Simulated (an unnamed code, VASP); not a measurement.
# Two plane-wave programs on MgBe2S3

File INCAR:

```
PREC     = Accurate       # precision mode
ENCUT    = 600            # plane-wave cutoff, eV
EDIFF    = 1E-6           # SCF threshold, eV
ISMEAR   = 0              # smearing method
SIGMA    = 0.1            # smearing width, eV
LREAL    = F              # projectors in reciprocal space
LASPH    = T              # aspherical terms in the spheres
NELM     = 100            # most SCF steps
ALGO     = Normal         # electronic algorithm
ISIF     = 3              # what is computed and relaxed
LWAVE    = F              # write WAVECAR
LCHARG   = F              # write CHGCAR
GGA      = PE             # functional
IBRION   = 2              # ionic algorithm
NSW      = 90             # ionic steps
EDIFFG   = -0.04          # ionic threshold
```

KPOINTS

```
Automatic mesh
0
Gamma
  6 6 2
```

The input POSCAR:

```
MgBe2S3
1.0
    3.5705376600      0.0000000000      0.0000000000
    0.0000000000      3.5705376600      0.0000000000
    0.0000000000      0.0000000000      7.8659676500
Mg Be S
1 2 3
Direct
    0.0000000000      0.0000000000      0.0000000000
    0.0000000000      0.5000000000      0.7376120100
    0.5000000000      0.0000000000      0.2623879900
    0.5000000000      0.5000000000      0.0000000000
    0.0000000000      0.5000000000      0.3786259900
    0.5000000000      0.0000000000      0.6213740100
```

Input for the unnamed code:

```yaml
crystal:
  lattice:
    - [3.57053766, 0.0, 0.0]
    - [0.0, 3.57053766, 0.0]
    - [0.0, 0.0, 7.86596765]
  atoms:
    - { symbol: Mg, position: [0.0, 0.0, 0.0] }
    - { symbol: Be, position: [0.0, 0.5, 0.73761201] }
    - { symbol: Be, position: [0.5, 0.0, 0.26238799] }
    - { symbol: S, position: [0.5, 0.5, 0.0] }
    - { symbol: S, position: [0.0, 0.5, 0.37862599] }
    - { symbol: S, position: [0.5, 0.0, 0.62137401] }
basis:
  ecutwfc: 420
kpoints:
  mp_grid: { grid: [6, 6, 2] }
hamiltonian:
  xc: pbe
scf:
  occupations: { method: gaussian, width: 0.1 }
  lower_state_search: "off"
output:
  forces: true
  stress: true
  eigenvalues: true
relax:
  adjacent_minimum: "off"
  f_tol: 0.04
  max_steps: 70
  cell: { stress_tol: 0.4 }
```

Change from the starting cell: species swapped into the Zr2CuSb3 type (P-4m2, No. 115).

Alike in both runs: task relaxation of cell and atoms; functional PBE; k mesh 6 × 6 × 2; occupations gaussian, width 0.1 eV; no spin polarisation.

|  | VASP | unnamed code |
| --- | --- | --- |
| version | VASP 6.6.1 | unnamed code |
| potentials or method | VASP PAW PBE potentials, release 64 (Mg, Be, S) | scalar-relativistic, plane waves, PAW |
| plane-wave cutoff (eV) | 600 | 420 |
| valence electrons in the cell | 24 | 32 |

The unnamed code gave:

| Item | Value |
| --- | --- |
| gap on the k mesh at the Fermi level, each at its own relaxed structure (eV) | 1.01 |
| relaxed volume (Å³/atom) | 20.86 |
| relaxed cell length with the largest relative difference (Å) | 11.185 |
| energy change over the relaxation (meV/atom) | -803 |

Q: Which values does VASP return?

A: gap on the k mesh at the Fermi level, each at its own relaxed structure (eV): 1.01; relaxed volume (Å³/atom): 20.35; relaxed cell length with the largest relative difference (Å): 10.918; energy change over the relaxation (meV/atom): -802.

The two sets of potentials don't hold the same shells in valence.

Caveats: the volume moved by over 15 % (VASP). A k mesh can miss the band edges.

How long it took:

- unnamed code: 89 s of wall time on 1 thread of an Arm Neoverse V1, started by `dft run input.yaml --threads 1 --pin off --max-ram 2560MiB --backend cpu --events-out ev --progress --plain --runs-dir out`.

Each time is that of a single run on a shared host, so it is rough. The unnamed code's time covers its whole relaxation, of 18 steps. The unnamed code was a development build. These times show the scale of the cost.
